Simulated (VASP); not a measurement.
```xyz
2
Lattice="0.0000 2.6116 2.6116 2.6116 0.0000 2.6116 2.6116 2.6116 0.0000" Properties=species:S:1:pos:R:3 pbc="T T T"
Mg     0.0000     0.0000     0.0000
S      2.6116     2.6116     2.6116
```

All values below come from PBE GGA, VASP's PBE PAW potentials (set 64) (plane waves; VASP). Run with 480 eV cut-off, 10×10×10 Γ-centred mesh, Gaussian smearing of 0.050 eV, potentials Mg S.

Each row applies one change to this cell, which was relaxed at other settings and keeps the small stress of the first row; at a fixed cut-off the stress holds a Pulay part, so it need not integrate to ΔE exactly. Stress is in GPa, positive when the cell is compressed; gaps are those on the k-mesh, and 0.00 means metallic.

```tsv
change	ΔE (meV/atom)	σxx	σyy	σzz	largest shear component, with its sign (GPa)	largest force (eV/Å)	gap (eV)
none	0.0	-0.02	-0.02	-0.02	0.00	0.000	2.75
shear strain γ_xy = +0.5 %	0.1	-0.02	-0.02	-0.02	-0.27	0.000	2.73
shear strain γ_xy = -0.5 %	0.1	-0.02	-0.02	-0.02	0.27	0.000	2.73
shear strain γ_xy = +1.0 %	0.3	-0.02	-0.02	-0.03	-0.54	0.000	2.70
shear strain γ_xy = -1.0 %	0.3	-0.02	-0.02	-0.03	0.54	0.000	2.70
shear strain γ_xy = +1.5 %	0.7	-0.01	-0.01	-0.03	-0.81	0.000	2.67
shear strain γ_xy = -1.5 %	0.7	-0.01	-0.01	-0.03	0.81	0.000	2.67
shear strain γ_xy = +2.0 %	1.2	0.00	0.00	-0.04	-1.09	0.000	2.64
shear strain γ_xy = -2.0 %	1.2	0.00	0.00	-0.04	1.09	0.000	2.64
shear strain γ_xy = +2.5 %	1.9	0.01	0.01	-0.05	-1.36	0.000	2.61
shear strain γ_xy = -2.5 %	1.9	0.01	0.01	-0.05	1.36	0.000	2.61
shear strain γ_xy = +3.0 %	2.7	0.02	0.02	-0.06	-1.63	0.000	2.58
shear strain γ_xy = -3.0 %	2.7	0.02	0.02	-0.06	1.63	0.000	2.58
```

Failed runs are left out, and for metals the shear rows, which the mesh's noise covers.

The compound is MgS in the rock salt structure.
